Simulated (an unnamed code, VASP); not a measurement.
# Al2Si6H4O17 in two plane-wave programs

Aim: how closely do two programs agree when they are given the same cell, functional and k mesh? Of the first pair: The structure shown is the start of the unnamed-code relaxation below; VASP solves that cell, so the two are compared at the walk's first step.

Calculated with the unnamed code; plane waves, with VASP 6.6.1 beside it; PBE with D3(BJ).

### 1. Set-up

The cell holds 29 atoms: 6 Si, 2 Al, 4 H and 17 O. Cell: a = 7.049 Å, b = 7.049 Å, c = 7.049 Å, α = 90.0°, β = 90.0°, γ = 90.0°.

### 2. The unnamed code: relaxation, PBE with D3(BJ)

The unnamed code runs on its PAW soft_1 files.

The two programs are compared at the cell with which this relaxation starts, whose forces are those of its first step.

input.yaml

```yaml
crystal:
  lattice:
    - [7.0491470859, 0.0, 0.0]
    - [0.0, 7.0491470859, 0.0]
    - [0.0, 0.0, 7.0491470859]
  atoms:
    - { symbol: Si, position: [0.484865, 0.824013, 0.770612] }
    - { symbol: Si, position: [0.109165, 0.22417, 0.329638] }
    - { symbol: Si, position: [0.249309, 0.494021, 0.855486] }
    - { symbol: Si, position: [0.446138, 0.96628, 0.365023] }
    - { symbol: Si, position: [0.147858, 0.085513, 0.886326] }
    - { symbol: Si, position: [0.76236, 0.405851, 0.524422] }
    - { symbol: Al, position: [0.899447, 0.723832, 0.790133] }
    - { symbol: Al, position: [0.411988, 0.532143, 0.257808] }
    - { symbol: H, position: [0.150474, 0.552601, 0.366701] }
    - { symbol: H, position: [0.675091, 0.01323, 0.150487] }
    - { symbol: H, position: [0.739017, 0.193295, 0.66371] }
    - { symbol: H, position: [0.498041, 0.365742, 0.00882] }
    - { symbol: O, position: [0.691434, 0.313403, 0.715067] }
    - { symbol: O, position: [0.088748, 0.135998, 0.108468] }
    - { symbol: O, position: [0.37136, 0.771234, 0.280861] }
    - { symbol: O, position: [0.551984, 0.918276, 0.569323] }
    - { symbol: O, position: [0.988595, 0.960087, 0.784071] }
    - { symbol: O, position: [0.358114, 0.639618, 0.714486] }
    - { symbol: O, position: [0.341553, 0.963657, 0.87825] }
    - { symbol: O, position: [0.885511, 0.598688, 0.577542] }
    - { symbol: O, position: [0.674978, 0.777436, 0.88076] }
    - { symbol: O, position: [0.575734, 0.07578, 0.224941] }
    - { symbol: O, position: [0.611824, 0.468565, 0.373333] }
    - { symbol: O, position: [0.064023, 0.607459, 0.925346] }
    - { symbol: O, position: [0.397904, 0.461132, 0.022998] }
    - { symbol: O, position: [0.180851, 0.289, 0.7897] }
    - { symbol: O, position: [0.906825, 0.243432, 0.428109] }
    - { symbol: O, position: [0.255944, 0.080299, 0.423848] }
    - { symbol: O, position: [0.202101, 0.426921, 0.337261] }
  symmetry: { detect: false }
kpoints:
  mp_grid: { grid: [2, 2, 2] }
scf:
  occupations: { method: fermi_dirac, width: 0.05 }
hamiltonian:
  xc: pbe
  dispersion: d3bj
  pseudopotentials: { kind: paw, paw: { folder: soft_1 } }
output:
  forces: true
  stress: true
relax:
  f_tol: 0.04
  max_steps: 150
  escape_saddle: false
  cell: { stress_tol: 0.4, fix: [] }
```

Command:

```console
dft run input.yaml --threads 4 --pin off --max-ram 14336MiB --backend cpu --events-out ev --progress --plain --runs-dir out
```

Numbers of over 12 decimals in the logs are rounded to 6 here.

The log of the run:

```text
Engine: dft, aarch64-unknown-linux-gnu
Pseudopotentials: kind: paw
Pseudopotential: Si, paw, valence charge 4, recommended cutoff 420 eV (normal), soft_1/Si.paw
Pseudopotential: Al, paw, valence charge 3, recommended cutoff 420 eV (normal), soft_1/Al.paw
Pseudopotential: H, paw, valence charge 1, recommended cutoff 420 eV (normal), soft_1/H.paw
Pseudopotential: O, paw, valence charge 6, recommended cutoff 420 eV (normal), soft_1/O.paw
Functional definition: PBE
  parameter kappa = 0.804
  parameter beta = 0.066725
  exchange = pbe_x(kappa = kappa, mu = beta*pi^2/3)
  correlation = pbe_c(beta = beta)
Crystal: 29 atoms, lattice volume = 350.275 Å³
Basis set: ecut = 420 eV, 6859 PW (Γ), exchange–correlation on 96×96×96 points (8 copies of the dense FFT grid, shifted against one another)
Bands: 97, of which v1, the nominal top of the filled ones, is band 68 counted from 1 (67 counted from 0)
Symmetry: 1 space group operations
k-points: 8
Non-local potential: Si, projectors of the file, l = 0: 2, l = 1: 2, l = 2: 1
Non-local potential: Al, projectors of the file, l = 0: 2, l = 1: 2, l = 2: 1
Non-local potential: H, projectors of the file, l = 0: 2, l = 1: 1
Non-local potential: O, projectors of the file, l = 0: 2, l = 1: 2, l = 2: 1
PAW form: soft (Blöchl's): semilocal exchange-correlation on the pseudo side does not see the compensation charge
PAW one-centre angular grid: Si, 110 points (default); XC on 64 Gauss nodes
PAW one-centre angular grid: Al, 110 points (default); XC on 64 Gauss nodes
PAW one-centre angular grid: H, 110 points (default); XC on 64 Gauss nodes
PAW one-centre angular grid: O, 110 points (default); XC on 64 Gauss nodes
Initial density: superposition of atomic densities (chi_scale 0.1, normalization cell, long waves kept (reshape's long-wave potential 0.06 eV rms))
Initial wavefunctions: pseudopotential atomic-orbital guess
Functional: x = pbe(κ = 0.804, μ = 0.219515), c = pbe(β = 0.066725)
SCF iter   1: F=—  HF=-14644.012152 eV  |F-HF|=—  |Δ(HF+E_count)|=         —  Δρ=1.34e-1  dr2=5.91e1  ethr=3.10e-3  ⟨swp⟩=6.0  Hψ=3507  notcnv=0  defer=68
preconditioner: auto → Resta (q_TF=auto, 2.330 Å⁻¹)  ε∞=2.6  [insulator: Δε(μ)=6.722 eV  Ē_g=18.150 eV  σ=0.050 eV  W_gap=1.00  n_scr=80 (ndim 8)  ℏωp=23.1 eV  f_vac=0.077  D(μ)=0.00/eV (n_scr^D=0)  ε∞_Penn≈2.6]
SCF iter   2: F=—  HF=-14627.563811 eV  |F-HF|=—  |Δ(HF+E_count)|=    1.64e1  Δρ=4.62e-2  dr2=3.70e0  ethr=3.10e-3  ⟨swp⟩=3.6  Hψ=1864  notcnv=0  defer=196
SCF iter   3: F=—  HF=-14627.075833 eV  |F-HF|=—  |Δ(HF+E_count)|=   4.88e-1  Δρ=2.26e-2  dr2=1.18e0  ethr=2.72e-3  ⟨swp⟩=2.0  Hψ=932  notcnv=0  defer=196
SCF iter   4: F=—  HF=-14627.040061 eV  |F-HF|=—  |Δ(HF+E_count)|=   3.58e-2  Δρ=5.40e-3  dr2=7.53e-2  ethr=8.71e-4  ⟨swp⟩=3.6  Hψ=1014  notcnv=0  defer=196
SCF iter   5: F=—  HF=-14627.032733 eV  |F-HF|=—  |Δ(HF+E_count)|=   7.33e-3  Δρ=1.68e-3  dr2=8.01e-3  ethr=5.54e-5  ⟨swp⟩=2.4  Hψ=1484  notcnv=0  defer=194
SCF iter   6: F=—  HF=-14627.039519 eV  |F-HF|=—  |Δ(HF+E_count)|=   6.79e-3  Δρ=7.30e-4  dr2=1.42e-3  ethr=5.89e-6  ⟨swp⟩=2.0  Hψ=1059  notcnv=0  defer=194
SCF iter   7: F=—  HF=-14627.039640 eV  |F-HF|=—  |Δ(HF+E_count)|=   1.21e-4  Δρ=2.53e-4  dr2=1.99e-4  ethr=1.05e-6  ⟨swp⟩=2.0  Hψ=1126  notcnv=0  defer=194
SCF iter   8: F=—  HF=-14627.039669 eV  |F-HF|=—  |Δ(HF+E_count)|=   2.86e-5  Δρ=7.62e-5  dr2=1.76e-5  ethr=1.46e-7  ⟨swp⟩=2.0  Hψ=1070  notcnv=0  defer=194
SCF iter   9: F=—  HF=-14627.040092 eV  |F-HF|=—  |Δ(HF+E_count)|=   4.23e-4  Δρ=4.46e-5  dr2=5.36e-6  ethr=1.29e-8  ⟨swp⟩=2.1  Hψ=1140  notcnv=0  defer=194
SCF iter  10: F=—  HF=-14627.040092 eV  |F-HF|=—  |Δ(HF+E_count)|=   6.33e-7  Δρ=1.38e-5  dr2=5.31e-7  ethr=3.94e-9  ⟨swp⟩=2.1  Hψ=1035  notcnv=0  defer=194
SCF iter  11: F=-14627.040092 eV  HF=-14627.040092 eV  |F-HF|=3.68e-8  |Δ(HF+E_count)|=   2.07e-7  Δρ=3.07e-6  dr2=3.97e-8  ethr=7.35e-11  ⟨swp⟩=5.2  Hψ=2802  notcnv=0
SCF 1 converged in 11 iterations: F = -14627.040092 eV  dr2 = 3.97e-8
  greatest PAW one-centre occupation: 0.871 electrons in one spin orbital (limit 2), on the O atom at site 12 (counted from 0), in its partial waves of l = 0
relax step   1: F+E_penalty+E_count = -14627.04009187 eV  Δ(F+E_penalty+E_count) = +0.000e0 eV  max|allowed force component| = 4.825e0 eV/Å  Δτ_max = 0.0000 Å  P = +7.092 GPa  Ω = 350.275 Å³  (11 SCF iters, dr2 threshold 1.00e-7 eV, accepted)
[...]
relax step  13: F+E_penalty+E_count = -14630.29521367 eV  Δ(F+E_penalty+E_count) = -2.813e-3 eV  max|allowed force component| = 3.600e-2 eV/Å  Δτ_max = 0.0350 Å  P = -0.010 GPa  Ω = 342.732 Å³  energy of the carried Pulay correction = +1.696e-2 eV  (8 SCF iters, accepted)
[...]
relax step  14: F+E_penalty+E_count = -14630.29038855 eV  Δ(F+E_penalty+E_count) = +4.825e-3 eV  max|allowed force component| = 3.689e-2 eV/Å  Δτ_max = 0.0000 Å  P = -0.043 GPa  Ω = 342.732 Å³  stress off target by 1.90e-1 GPa  SCF on the basis re-selected at this cell (its energy is not comparable with the rows above)  (4 SCF iters)
basis re-selected at this cell: Δ(F+E_penalty+E_count) = +4.825e-3 eV, ΔP = -0.033 GPa vs the last step (what re-selecting the basis moved, of the pressure what is left beyond the Pulay correction that the steps carried, after the strain that the cell walked since its last selection, with what the two solves' SCF thresholds leave and, on support functions, any second-order correction that the steps lacked; it is no m [...]
SCF converged after 4 iterations
Free energy (F): -14630.290389 eV
Harris-Foulkes:  -14630.290389 eV  (|F-HF|=1.81e-8)
Internal energy: -14630.290389 eV  (E = F + TS)
E sigma→0 (E₀):  -14630.290389 eV
Fermi energy:    4.633445 eV
--- Per-component energies (eV) ---
  E_band       = -650.164865
  E_kinetic    = 3282.090212
  E_local      = -8912.599307  (includes V_loc(G=0)·N_el)
  E_nonlocal   = 1044.438027
  E_hartree    = 3334.250333
  E_xc         = -1676.229624
  E_vxc        = -1956.275798  (∫ρ·V_xc dr)
  E_paw        = -6792.873986  (= ΣΔE_a)
  E_vpaw       = -776.329980  (= ΣTr[D̂ρ^β])
  E_aug_tail   = 0.010287  (compensation charges beyond the density's cutoff)
  E_ewald      = -4905.826151
  E_disp       = -3.550179  (pairwise vdW)
  E_smearing   = -0.000000  (= −TS)
  E_closure    = 0.000000  (closes the sum)
  Σ components = -14630.290389   (vs F -14630.290389, Δ=0.00e0)
--- Forces (eV/Å), atoms counted from 1 ---
  atom   1  Si     0.01219089     0.01373016     0.01892550
  atom   2  Si     0.01280525     0.01765434     0.00374369
  atom   3  Si     0.01196997    -0.00194149    -0.01328764
  atom   4  Si    -0.01879247     0.01184882     0.01963339
  atom   5  Si     0.00025740    -0.00295988    -0.01154164
  atom   6  Si     0.00698599     0.00962959     0.01010599
  atom   7  Al    -0.01146131    -0.00232464     0.00307348
  atom   8  Al     0.01047346    -0.00882550    -0.00629576
  atom   9  H     -0.00082094    -0.00548091     0.00051418
  atom  10  H     -0.00026796    -0.00672167    -0.02087998
  atom  11  H      0.02077766    -0.03689188    -0.00055345
  atom  12  H     -0.02110588     0.01664234     0.00108861
  atom  13  O     -0.01496399     0.02473243     0.00684800
  atom  14  O     -0.00094935     0.00037296     0.00875568
  atom  15  O     -0.00291972    -0.00549685    -0.00260819
  atom  16  O     -0.01563776    -0.00576754    -0.00157492
  atom  17  O      0.00239250     0.00287507    -0.00504484
  atom  18  O      0.00165575    -0.00394367     0.00375752
  atom  19  O     -0.00097325    -0.00514902     0.01129642
  atom  20  O      0.00316897    -0.00471967     0.00180676
  atom  21  O      0.01343557    -0.00602150    -0.00557988
  atom  22  O     -0.00522525     0.01383268    -0.00445941
  atom  23  O     -0.00361358     0.00649623    -0.01451368
  atom  24  O     -0.00541542     0.00582872     0.00043490
  atom  25  O      0.01484257    -0.00435575     0.00053868
  atom  26  O     -0.00405410    -0.00089733     0.00041825
  atom  27  O      0.00178381    -0.01238146    -0.00164307
  atom  28  O      0.01370008    -0.00814309    -0.01154315
  atom  29  O     -0.02020747    -0.00164496     0.00855144
  max |Σ_I F_I| component: 3.31e-5 eV/Å
--- Stress (GPa, compression-positive) ---
       -0.076310       0.066734       0.046295
        0.066730       0.043184      -0.094490
        0.046298      -0.094484      -0.095141
  P = ⅓ Tr σ = -0.0428 GPa (-0.428 kbar)
--- Relaxed structure (13 steps of the walk, 10 accepted, 1 SCFs on fresh bases) ---
  F+E_penalty+E_count = -14630.29038855 eV   max|allowed force component| = 3.689e-2 eV/Å   (the final SCF, on the basis selected at the relaxed cell)
  cell:  # Å, volume = 342.7324 Å³
    - [6.982179, 0.121864, 0.120688]
    - [0.121864, 7.084205, -0.150094]
    - [0.120688, -0.150094, 6.936479]
  atoms:
    - { symbol: Si, position: [0.481978, 0.826002, 0.758195] }
    - { symbol: Si, position: [0.104403, 0.222208, 0.317027] }
    - { symbol: Si, position: [0.239975, 0.502789, 0.856936] }
    - { symbol: Si, position: [0.462135, 0.953667, 0.347928] }
    - { symbol: Si, position: [0.142743, 0.100089, 0.872825] }
    - { symbol: Si, position: [0.769256, 0.402786, 0.542765] }
    - { symbol: Al, position: [0.904054, 0.744127, 0.794017] }
    - { symbol: Al, position: [0.414407, 0.529181, 0.273913] }
    - { symbol: H, position: [0.083689, 0.532711, 0.425745] }
    - { symbol: H, position: [0.649668, -0.044739, 0.091049] }
    - { symbol: H, position: [0.751065, 0.198732, 0.774603] }
    - { symbol: H, position: [0.530460, 0.391288, -0.056821] }
    - { symbol: O, position: [0.689764, 0.322343, 0.753799] }
    - { symbol: O, position: [0.070397, 0.167683, 0.093560] }
    - { symbol: O, position: [0.375673, 0.764889, 0.257417] }
    - { symbol: O, position: [0.555951, 0.913389, 0.556826] }
    - { symbol: O, position: [0.982169, 0.977297, 0.771260] }
    - { symbol: O, position: [0.359907, 0.632979, 0.707358] }
    - { symbol: O, position: [0.345564, 0.981343, 0.881525] }
    - { symbol: O, position: [0.899506, 0.589795, 0.580213] }
    - { symbol: O, position: [0.665416, 0.775074, 0.884666] }
    - { symbol: O, position: [0.621376, 0.041631, 0.203998] }
    - { symbol: O, position: [0.599190, 0.441496, 0.399343] }
    - { symbol: O, position: [0.058789, 0.622008, 0.949116] }
    - { symbol: O, position: [0.411788, 0.440291, 0.020086] }
    - { symbol: O, position: [0.184804, 0.298150, 0.762827] }
    - { symbol: O, position: [0.909562, 0.230507, 0.446270] }
    - { symbol: O, position: [0.281344, 0.103888, 0.398529] }
    - { symbol: O, position: [0.176207, 0.450071, 0.338555] }
```

Wall time 59 s (4 threads of Arm Neoverse V1, shared host); peak memory 1.1 GiB.

(Continued in part 2 of 2.)

[Lines on the potential files, build, host, timing and source positions are cut from VASP's logs without a mark.]

[Logs are printed without paths, hosts, clocks, repeated set-up lines and the standing remarks that a program may print on its own settings, such as how far it seeks lower states.]

[Hosts, paths, dates, database ids (printed as entryN), source tags and the programs' standing remarks are cut or masked in the printed files.]

[VASP runs that did not converge can be left out without a line of their own.]
